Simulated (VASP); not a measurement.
Here is the system:

```
NiS
1.0
    3.43950     0.00000     0.00000
   -1.71975     2.97869     0.00000
    0.00000     0.00000     5.35140
Ni S
2 2
Cartesian
  0.00000   0.00000   0.00000
  0.00000   0.00000   2.67570
  0.00000   1.98580   1.33785
  1.71975   0.99290   4.01355
```
Starting moments (μB, in the order of the record's atoms Ni Ni S S): 2.0 2.0 0.0 0.0.

The numbers are results of LDA (Ceperley-Alder, Perdew-Zunger), VASP's LDA PAW potentials (set 64) (plane waves; VASP), not measurements. Run with 300 eV cut-off, 8×8×4 Γ-centred mesh, Gaussian smearing of 0.050 eV, potentials Ni S.

At this cut-off the stress carries a Pulay error, which pulls relaxed volumes low. Energy and stress use the plane-wave basis of the starting cell. The moments were started parallel, and other spin orders were not tried in this run.

Question: The ions, cell shape and volume are relaxed. Which structure does the run end with?

Answer: 
```
NiS
1.0
    3.37586     0.00000     0.00000
   -1.68793     2.92358     0.00000
    0.00000     0.00000     5.01919
Ni S
2 2
Cartesian
  0.00000   0.00000   0.00000
  0.00000   0.00000   2.50959
  0.00000   1.94905   1.25480
  1.68793   0.97453   3.76439
```
Space group P6_3/mmc (194), at a tolerance of 0.03 Å. The cell ends with 0.00 μB, on the sites 0.00 0.00 0.00 0.00 μB.

Question: How do energy and volume change from the first to the last step?

Answer: The energy (σ→0) changes by -70.2 meV/atom and the volume by -9.6 %, in 9 ionic steps.

The structure comes from a measured NiS entry of the Crystallography Open Database, whose conditions weren't checked. This run relaxes it. Symmetry was kept, so distortions that lower it aren't found. The k-mesh is coarse (spacing up to 0.31 per Å, 2π included), so the numbers may not be converged in it. The run is one of a series of settings (EDIFFG = -0.01, IBRION = 2, ISIF = 3, NSW = 50 against the base run), some of them coarse on purpose.
